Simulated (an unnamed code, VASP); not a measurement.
Sr2TeO: VASP beside the unnamed code

```
CELL_PARAMETERS angstrom
5.03391 0.00000 0.00000
0.00000 5.03391 0.00000
0.00000 0.00000 4.58895
ATOMIC_POSITIONS crystal
Sr 0.50000 0.00000 0.00000
Sr 0.00000 0.50000 0.00000
Te 0.50000 0.50000 0.50000
O 0.00000 0.00000 0.00000
```

Change from the starting cell: species swapped into the SrFeO2 type (P4/mmm, No. 123).

Alike in both runs: functional PBE; k mesh 6 × 6 × 6; occupations gaussian, width 0.02 eV; no spin polarisation.

The unnamed code relaxed the structure, and its values are those at the end. VASP's run is a single point on that final structure, the one shown.

```csv
,VASP,unnamed code
version,VASP 6.6.1,unnamed code
potentials or method,"VASP PAW PBE potentials, release 64 (Sr_sv, Te, O)","scalar-relativistic, plane waves, PAW"
plane-wave cutoff (eV),520,420
valence electrons in the cell,32,42
```

```csv
,VASP,unnamed code,unnamed code less VASP
gap on the k mesh at the Fermi level (eV),1.31,1.34,+0.034
least direct gap on the mesh (eV),1.31,1.34,+0.034
pressure (GPa),0.2,0.0,-0.24
```

The two sets of potentials don't hold the same shells in valence.

Caveats: spin-orbit coupling is left out, which moves the levels of the heavy elements. A k mesh can miss the band edges.

Run times:

|  | VASP | unnamed code |
| --- | --- | --- |
| wall time | not given | 22 s |
| run on | 1 core | 1 thread |
| processor | Intel Xeon 6975P-C (Granite Rapids) | Arm Neoverse V2 |
| launch command | `mpirun -np 1 vasp_std > vasp.out` | `dft run input.yaml --threads 1 --pin off --max-ram 2048MiB --backend cpu --events-out ev --progress --plain --runs-dir out` |

Each time is that of a single run on a shared host, so it is rough. The unnamed code's time covers its whole relaxation, of 3 steps. The unnamed code was a development build. These times show the scale of the cost.
